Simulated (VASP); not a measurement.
Output of a VASP run:

OSZICAR:
```
       N       E                     dE             d eps       ncg     rms          rms(c)
DAV:   1     0.166814984432E+03    0.16681E+03   -0.10454E+04  2704   0.146E+03
DAV:   2    -0.142908263004E+02   -0.18111E+03   -0.17527E+03  3119   0.499E+02
DAV:   3    -0.240197977070E+02   -0.97290E+01   -0.94531E+01  3872   0.989E+01
DAV:   4    -0.245707854884E+02   -0.55099E+00   -0.53857E+00  3970   0.228E+01
DAV:   5    -0.245888248220E+02   -0.18039E-01   -0.18033E-01  4001   0.335E+00    0.123E+01
DAV:   6    -0.215793040038E+02    0.30095E+01   -0.14403E+01  4359   0.368E+01    0.457E+00
DAV:   7    -0.214263009159E+02    0.15300E+00   -0.75812E-01  3777   0.952E+00    0.268E+00
DAV:   8    -0.214042469989E+02    0.22054E-01   -0.18729E-01  3700   0.454E+00    0.674E-01
DAV:   9    -0.214017328517E+02    0.25141E-02   -0.32982E-02  3653   0.183E+00    0.441E-01
DAV:  10    -0.214015079776E+02    0.22487E-03   -0.25309E-03  3758   0.623E-01    0.115E-01
DAV:  11    -0.214014455398E+02    0.62438E-04   -0.46384E-04  3576   0.217E-01    0.345E-02
DAV:  12    -0.214014457283E+02   -0.18853E-06   -0.27426E-05  3850   0.590E-02    0.101E-02
DAV:  13    -0.214014464723E+02   -0.74395E-06   -0.21985E-06  4417   0.213E-02    0.727E-03
DAV:  14    -0.214014468717E+02   -0.39942E-06   -0.27154E-07  2615   0.627E-03    0.140E-03
DAV:  15    -0.214014469092E+02   -0.37527E-07   -0.46022E-08  1702   0.372E-03
   1 F= -.21401447E+02 E0= -.21401215E+02  d E =-.695842E-03
```

OUTCAR:
```
------------------------ aborting loop because EDIFF is reached ----------------------------------------
  FORCE on cell =-STRESS in cart. coord.  units (eV):
  Direction    XX          YY          ZZ          XY          YZ          ZX
  --------------------------------------------------------------------------------------
  Total       -1.2355791     -1.2355791     -1.2355791      0.0000000     -0.0000000      0.0000000
  in kB      -92.1068336    -92.1068336    -92.1068336      0.0000000     -0.0000000      0.0000000
  external PRESSURE =     -92.1068336 kB  Pullay stress =       0.0000000 kB
  volume of cell :       21.49
      direct lattice vectors                 reciprocal lattice vectors
     0.000000000  2.206749786  2.206749786    -0.226577568  0.226577568  0.226577568
     2.206749786  0.000000000  2.206749786     0.226577568 -0.226577568  0.226577568
     2.206749786  2.206749786  0.000000000     0.226577568  0.226577568 -0.226577568
  FREE ENERGIE OF THE ION-ELECTRON SYSTEM (eV)
  ---------------------------------------------------
  free  energy   TOTEN  =       -21.4014469092 eV

  energy  without entropy=      -21.4007510673  energy(sigma->0) =      -21.40121496
```
(Selected blocks of OUTCAR.)

### POSCAR
```
NbN
1
    0.0000000000     2.2067497858     2.2067497858
    2.2067497858     0.0000000000     2.2067497858
    2.2067497858     2.2067497858     0.0000000000
Nb N
1 1
Direct
  0.0000000000   0.0000000000   0.0000000000
  0.5000000000   0.5000000000   0.5000000000
```

Q: Write an INCAR and KPOINTS that could have produced this output.

A: Several could match; the one computed here: the input of the run itself, AM05 GGA, plane waves, VASP's PBE PAW potentials (set 64).

### KPOINTS
```
Automatic mesh
0
Gamma
14 14 14
0 0 0
```

**INCAR**
```
# general
SYSTEM =NbN
PREC   =Accurate
ENCUT  =520   # plane-wave cut-off (eV)
LREAL  =.FALSE.
LASPH  =.TRUE.

# electronic loop
EDIFF  =1E-7   # SCF stop (eV)
NELM   =100   # most electronic steps
ALGO   =Normal
LMAXMIX=4

# smearing
ISMEAR =1   # Methfessel-Paxton
SIGMA  =0.1

# functional
GGA    =AM   # AM05

# ions
ISIF   =2   # forces and stress, cell fixed

# output
LWAVE  =.FALSE.
LCHARG =.FALSE.
```

POTCAR, in this order: Nb_sv N (PBE.64 set). Program: vasp_std.

The compound is NbN in the rock salt structure, the cubic δ form, which competes with hexagonal ones. This cell is one point of a volume scan, at 1.03 of the reference volume. VASP warned that the highest band is occupied, so more bands are needed.
